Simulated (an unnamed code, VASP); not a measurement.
# Cd2SeS (CdS/CdSe (110)) in two plane-wave programs, part 2 of 2

Aim: how closely do two programs agree when they are given the same cell, functional and k mesh?

VASP 6.6.1 and the unnamed code.

So far: Set-up; the unnamed code: single point, LDA.

**3. VASP: single point, LDA**

Level of this step: LDA; plane waves and PAW (Cd, S, Se) (VASP).

The same cell, functional (in two slightly different forms), mesh and smearing now go to VASP, with its own data sets and cutoff.

Lines of VASP's logs that name or quote its potential files are left out.

Contents of INCAR:

```
SYSTEM = Cd2SeS
PREC = Accurate
ENCUT = 420
EDIFF = 1E-06
NELM = 120
ISMEAR = 0
SIGMA = 0.05
LREAL = .FALSE.
ALGO = Normal
GGA = CA
NBANDS = 161
LASPH = .TRUE.
LORBIT = 11
LWAVE = .FALSE.
LCHARG = .TRUE.
KPAR = 2
NCORE = 2
LVHAR = .TRUE.
NEDOS = 1500
```

Contents of POSCAR:

```
Cd2SeS
1.0
    4.0751085090      0.0000000000      0.0000000000
    0.0000000000      5.7624219150      0.0000000000
    0.0000000000      0.0000000000     25.5181013350
Cd S Se
12 6 6
Direct
    0.0000000000      0.0048688781      0.0012910768
    0.5000000000      0.5017592470      0.0797979319
    0.0000000000      0.0004226124      0.1600220141
    0.5000000000      0.5004226124      0.2392150269
    0.0000000000      0.0017592470      0.3194391091
    0.5000000000      0.5048688781      0.3979459642
    0.0000000000      0.9849608468      0.4810818727
    0.5000000000      0.4882506548      0.5694095783
    0.0000000000      0.9878886551      0.6558741218
    0.5000000000      0.4878886551      0.7433629192
    0.0000000000      0.9882506548      0.8298274627
    0.5000000000      0.4849608468      0.9181551693
    0.5000000000      0.2523682364      0.0001106088
    0.0000000000      0.7507425046      0.0801790161
    0.5000000000      0.2504829209      0.1594150182
    0.0000000000      0.7504829209      0.2398220228
    0.5000000000      0.2507425046      0.3190580249
    0.0000000000      0.7523682364      0.3991264322
    0.5000000000      0.2580021305      0.4825769612
    0.0000000000      0.7606653170      0.5688330205
    0.5000000000      0.2595879964      0.6563707637
    0.0000000000      0.7595879964      0.7428662773
    0.5000000000      0.2606653170      0.8304040205
    0.0000000000      0.7580021305      0.9166600808
```

Contents of KPOINTS:

```
Automatic mesh
0
Gamma
6 4 1
0 0 0
```

PAW data sets: Cd, S and Se (LDA family, release 64).

The run is started by

```
> mpirun -np 4 vasp_std
```

Numbers of over 12 decimals in the logs are rounded to 6 here.

The log of the run:

```text
[banner, memory and clock lines left out]
running    4 mpi-ranks, on    1 nodes
 distrk:  each k-point on    2 cores,    2 groups
 distr:  one band on    2 cores,    1 groups

 POSCAR found type information on POSCAR CdS Se
 POSCAR found :  3 types and      24 ions
|                                                                             |
|               ----> ADVICE to this user running VASP <----                  |
|                                                                             |
|     You have a (more or less) 'large supercell' and for larger cells it     |
|     might be more efficient to use real-space projection operators.         |
|     Therefore, try LREAL= Auto in the INCAR file.                           |
|     Mind: For very accurate calculation, you might also keep the            |
|     reciprocal projection scheme (i.e. LREAL=.FALSE.).                      |
|                                                                             |

 LDA part: xc-table for (Slater(with rela. corr.)+CA(PZ))
 , standard interpolation
 POSCAR, INCAR and KPOINTS ok, starting setup
 FFT: planning ... GRIDC
 FFT: planning ... GRID_SOFT
 FFT: planning ... GRID
 WAVECAR not read
 entering main loop
       N       E                     dE             d eps       ncg     rms          rms(c)
DAV:   1     0.143999343874E+04    0.14400E+04   -0.90587E+04  3920   0.105E+03
DAV:   2     0.552584461257E+01   -0.14345E+04   -0.13695E+04  4255   0.305E+02
DAV:   3    -0.888865203760E+02   -0.94412E+02   -0.93397E+02  4472   0.790E+01
DAV:   4    -0.900503971426E+02   -0.11639E+01   -0.11616E+01  4280   0.826E+00
DAV:   5    -0.900649473656E+02   -0.14550E-01   -0.14548E-01  4424   0.877E-01    0.281E+01
DAV:   6    -0.849853793719E+02    0.50796E+01   -0.73444E+00  4622   0.129E+01    0.212E+01
DAV:   7    -0.849204810381E+02    0.64898E-01   -0.51149E+00  4192   0.518E+00    0.354E+00
DAV:   8    -0.846802472217E+02    0.24023E+00   -0.10253E+00  4150   0.394E+00    0.188E+00
DAV:   9    -0.846835693023E+02   -0.33221E-02   -0.15093E-01  4200   0.134E+00    0.489E-01
DAV:  10    -0.846830061399E+02    0.56316E-03   -0.82078E-03  4280   0.384E-01    0.197E-01
DAV:  11    -0.846830133980E+02   -0.72581E-05   -0.45726E-04  4264   0.707E-02    0.826E-02
DAV:  12    -0.846830295214E+02   -0.16123E-04   -0.80126E-05  4240   0.284E-02    0.209E-02
DAV:  13    -0.846830273761E+02    0.21453E-05   -0.98019E-06  3543   0.744E-03    0.154E-02
DAV:  14    -0.846830279462E+02   -0.57003E-06   -0.22035E-06  3344   0.362E-03
   1 F= -.84683028E+02 E0= -.84683028E+02  d E =-.615408E-09
```

Hardware: 4 MPI ranks of AMD EPYC 9R45 (Zen 5), shared host.

From OUTCAR (step 3):

```text
ion  position               nearest neighbor table
   1  0.000  0.005  0.001-  13 2.49  13 2.49  14 2.49  24 2.59
   2  0.500  0.502  0.080-  13 2.49  14 2.49  14 2.49  15 2.49
   3  0.000  0.000  0.160-  16 2.49  14 2.49  15 2.50  15 2.50
   4  0.500  0.500  0.239-  15 2.49  17 2.49  16 2.50  16 2.50
   5  0.000  0.002  0.319-  18 2.49  17 2.49  17 2.49  16 2.49
   6  0.500  0.505  0.398-  18 2.49  18 2.49  17 2.49  19 2.59
   7  0.000  0.985  0.481-  18 2.48  19 2.57  19 2.57  20 2.59
   8  0.500  0.488  0.569-  20 2.57  20 2.57  21 2.58  19 2.58
   9  0.000  0.988  0.656-  21 2.57  21 2.57  20 2.58  22 2.58
  10  0.500  0.488  0.743-  22 2.57  22 2.57  23 2.58  21 2.58
  11  0.000  0.988  0.830-  23 2.57  23 2.57  22 2.58  24 2.58
  12  0.500  0.485  0.918-  13 2.48  24 2.57  24 2.57  23 2.59
  13  0.500  0.252  0.000-  12 2.48   1 2.49   1 2.49   2 2.49
  14  0.000  0.751  0.080-   1 2.49   2 2.49   2 2.49   3 2.49
  15  0.500  0.250  0.159-   4 2.49   2 2.49   3 2.50   3 2.50
  16  0.000  0.750  0.240-   3 2.49   5 2.49   4 2.50   4 2.50
  17  0.500  0.251  0.319-   6 2.49   5 2.49   5 2.49   4 2.49
  18  0.000  0.752  0.399-   7 2.48   6 2.49   6 2.49   5 2.49
  19  0.500  0.258  0.483-   7 2.57   7 2.57   8 2.58   6 2.59
  20  0.000  0.761  0.569-   8 2.57   8 2.57   9 2.58   7 2.59
  21  0.500  0.260  0.656-   9 2.57   9 2.57  10 2.58   8 2.58
  22  0.000  0.760  0.743-  10 2.57  10 2.57   9 2.58  11 2.58
  23  0.500  0.261  0.830-  11 2.57  11 2.57  10 2.58  12 2.59
  24  0.000  0.758  0.917-  12 2.57  12 2.57  11 2.58   1 2.59

  LATTYP: Found a simple orthorhombic cell.
 ALAT       =     4.0751085090
 B/A-ratio  =     1.4140536141
 C/A-ratio  =     6.2619440142

 Subroutine GETGRP returns: Found  4 space group operations
 (whereof  2 operations were pure point group operations)

The static configuration has the point symmetry C_1h.
 The point group associated with its full space group is C_2v.

 Found     12 irreducible k-points:

   k-points           NKPTS =     12   k-points in BZ     NKDIM =     12   number of bands    NBANDS=    161

   dimension x,y,z NGX =    28 NGY =   40 NGZ =  180
   dimension x,y,z NGXF=    56 NGYF=   80 NGZF=  360

   ENCUT  =  420.0 eV  30.87 Ry    5.56 a.u.   6.81  9.63 42.64*2*pi/ulx,y,z

   NELECT =     216.0000    total number of electrons

 k-points in reciprocal lattice and weights: Automatic mesh
   0.00000000  0.00000000  0.00000000       0.042
   0.16666667  0.00000000  0.00000000       0.083
   0.33333333  0.00000000  0.00000000       0.083
   0.50000000  0.00000000  0.00000000       0.042
   0.00000000  0.25000000  0.00000000       0.083
   0.16666667  0.25000000  0.00000000       0.167
   0.33333333  0.25000000  0.00000000       0.167
   0.50000000  0.25000000  0.00000000       0.083
   0.00000000  0.50000000  0.00000000       0.042
   0.16666667  0.50000000  0.00000000       0.083
   0.33333333  0.50000000  0.00000000       0.083
   0.50000000  0.50000000  0.00000000       0.042

 average (electrostatic) potential at core
       1 -40.0891       2 -40.1006       3 -40.1016       4 -40.1016       5 -40.1005
       6 -40.0891       7 -40.0575       8 -40.0361       9 -40.0379      10 -40.0379
      11 -40.0361      12 -40.0575      13 -89.8265      14 -89.8317      15 -89.8322
      16 -89.8322      17 -89.8317      18 -89.8264      19 -62.0048      20 -61.9918
      21 -61.9886      22 -61.9886      23 -61.9918      24 -62.0048

 E-fermi :   1.9835

 k-point     1 :       0.0000    0.0000    0.0000
  band No.  band energies     occupation
    ...
    104       1.3580      2.00000
    105       1.3597      2.00000
    106       1.5579      2.00000
    107       1.6161      2.00000
    108       1.7889      2.00000
    109       2.1782      0.00000
    110       3.3344      0.00000
    111       3.3454      0.00000
    112       4.1844      0.00000
    113       4.6429      0.00000
    ...

 k-point     2 :       0.1667    0.0000    0.0000
  band No.  band energies     occupation
    ...
    104       0.8869      2.00000
    105       0.9205      2.00000
    106       0.9293      2.00000
    107       1.2719      2.00000
    108       1.2809      2.00000
    109       3.2656      0.00000
    110       3.9941      0.00000
    111       4.0039      0.00000
    112       4.4454      0.00000
    113       4.9951      0.00000
    ...

 k-point     3 :       0.3333    0.0000    0.0000
  band No.  band energies     occupation
    ...
    104       0.2713      2.00000
    105       0.4153      2.00000
    106       0.4485      2.00000
    107       0.4852      2.00000
    108       0.9504      2.00000
    109       4.4079      0.00000
    110       4.8229      0.00000
    111       4.8291      0.00000
    112       4.8574      0.00000
    113       4.8615      0.00000
    ...

  Total        8.2028507      5.5839508      0.9995319      0.0000000      0.0000000      0.0000000
  in kB       21.9322304     14.9299919      2.6724811      0.0000000      0.0000000      0.0000000
  external PRESSURE =      13.1782345 kB  Pullay stress =       0.0000000 kB

  energy-cutoff  :      420.00
  volume of cell :      599.23
      direct lattice vectors                 reciprocal lattice vectors
     4.075108509  0.000000000  0.000000000     0.245392239  0.000000000  0.000000000
     0.000000000  5.762421915  0.000000000     0.000000000  0.173538143  0.000000000
     0.000000000  0.000000000 25.518101335     0.000000000  0.000000000  0.039187869

 POSITION                                       TOTAL-FORCE (eV/Angst)
 -----------------------------------------------------------------------------------
      0.00000      0.02806      0.03295         0.000000     -0.008706     -0.003518
      2.03755      2.89135      2.03629         0.000000      0.017653     -0.005961
      0.00000      0.00244      4.08346         0.000000      0.004380      0.003782
      2.03755      2.88365      6.10431         0.000000      0.004380     -0.003782
      0.00000      0.01014      8.15148         0.000000      0.017653      0.005961
      2.03755      2.90927     10.15483         0.000000     -0.008706      0.003518
      0.00000      5.67576     12.27630         0.000000      0.005289     -0.003109
      2.03755      2.81351     14.53025         0.000000     -0.008217      0.012189
      0.00000      5.69263     16.73666         0.000000      0.014124      0.005758
      2.03755      2.81142     18.96921         0.000000      0.014124     -0.005758
      0.00000      5.69472     21.17562         0.000000     -0.008217     -0.012189
      2.03755      2.79455     23.42958         0.000000      0.005289      0.003109
      2.03755      1.45425      0.00282         0.000000      0.010323      0.011856
      0.00000      4.32610      2.04602         0.000000      0.013849      0.013205
      2.03755      1.44339      4.06797         0.000000     -0.000141      0.012957
      0.00000      4.32460      6.11980         0.000000     -0.000141     -0.012957
      2.03755      1.44488      8.14176         0.000000      0.013849     -0.013205
      0.00000      4.33546     10.18495         0.000000      0.010323     -0.011856
      2.03755      1.48672     12.31445         0.000000     -0.010984     -0.005096
      0.00000      4.38327     14.51554         0.000000     -0.036890     -0.015930
      2.03755      1.49586     16.74934         0.000000     -0.000679     -0.005666
      0.00000      4.37707     18.95654         0.000000     -0.000679      0.005666
      2.03755      1.50206     21.19033         0.000000     -0.036890      0.015930
      0.00000      4.36793     23.39142         0.000000     -0.010984      0.005096
 -----------------------------------------------------------------------------------
    total drift:                                0.000000      0.002735     -0.000039

  FREE ENERGIE OF THE ION-ELECTRON SYSTEM (eV)
  ---------------------------------------------------
  free  energy   TOTEN  =       -84.6830279462 eV

  energy  without entropy=      -84.6830279456  energy(sigma->0) =      -84.68302795

 total charge
# of ion       s       p       d       tot
------------------------------------------
    1        0.455   0.359   9.550  10.365
    2        0.450   0.359   9.552  10.361
    3        0.449   0.357   9.552  10.359
    4        0.449   0.357   9.552  10.359
    5        0.450   0.359   9.552  10.361
    6        0.455   0.359   9.550  10.365
    7        0.466   0.360   9.547  10.372
    8        0.470   0.359   9.545  10.374
    9        0.471   0.360   9.545  10.375
   10        0.471   0.360   9.545  10.375
   11        0.470   0.359   9.545  10.374
   12        0.466   0.360   9.547  10.372
   13        1.323   2.393   0.000   3.716
   14        1.322   2.393   0.000   3.715
   15        1.322   2.392   0.000   3.714
   16        1.322   2.392   0.000   3.714
   17        1.322   2.393   0.000   3.715
   18        1.323   2.393   0.000   3.716
   19        1.447   2.413   0.028   3.888
   20        1.448   2.412   0.028   3.888
   21        1.448   2.413   0.028   3.889
   22        1.448   2.413   0.028   3.889
   23        1.448   2.412   0.028   3.888
   24        1.447   2.413   0.028   3.888
--------------------------------------------------
tot         22.144  33.140 114.750 170.033

[... 3 further parts left out ...]
```

The run ends at a pressure of 1.32 GPa, with forces up to 0.040 eV/Å.

**4. Comparison**

Known differences besides the potentials themselves: the two LDA forms differ slightly; the data sets hold 372 valence electrons in the unnamed code (default PAW (the set named soft_2) files) and 216 in VASP; VASP's log shows a relativistic correction to its local exchange, the unnamed code's none. Total energies have different zeros and are not compared.

Both answers:

```
              quantity  unnamed  VASP  difference
gap on the k mesh (eV)   0.364  0.389      -0.026
```

At this near-relaxed geometry the largest component of a force difference is 10 meV/Å. A gap on the mesh is an upper bound, since the band edges may lie between its points.

**5. Summary of results**

```yaml
difference_in_gap_on_the_k_mesh_single_point_lda: -0.026 eV
```

**Reading.** The difference in gap on the k mesh is -0.026 eV (single point, LDA), within the 0.08 eV picked in this series as the mark of a large difference. Such differences can come from data sets, numerical settings and the points named under the comparisons, not from the functional's error against experiment.

[Lines on the potential files, build, host, timing and source positions are cut from VASP's logs without a mark.]

[Logs are printed without paths, hosts, clocks, repeated set-up lines and the standing remarks that a program may print on its own settings, such as how far it seeks lower states.]

[Hosts, paths, dates, database ids (printed as entryN), source tags and the programs' standing remarks are cut or masked in the printed files.]
